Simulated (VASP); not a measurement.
GeSe (space group Pnma): the formation energy from VASP (plane waves, PAW) at several levels of theory. The references are the elements' solids at the same level; no temperature or zero-point terms are added.  Without a dispersion term in the relaxation, distances and binding between the weakly bound layers, chains or molecules are unreliable, and so is what depends on them.

```csv
level,formation energy (eV/atom)
PBEsol,-0.228
r2SCAN,-0.203
```

The cell of the PBEsol run:

```
GeSe
1.0
   10.76251     0.00000     0.00000
    0.00000     3.87991     0.00000
    0.00000     0.00000     4.21159
Ge Se
4 4
Direct
  0.12106   0.25000   0.10004
  0.87894   0.75000   0.89996
  0.37894   0.75000   0.60004
  0.62106   0.25000   0.39996
  0.85586   0.25000   0.49563
  0.14414   0.75000   0.50437
  0.64414   0.75000   0.99563
  0.35586   0.25000   0.00437
```

Only levels that ran to the end are used. Left out are those held back, those with too coarse a band path, GW runs whose mesh misses a band edge, hybrids' fits of cells that aren't cubic and levels without matching references; a question may draw on a part of the rest.
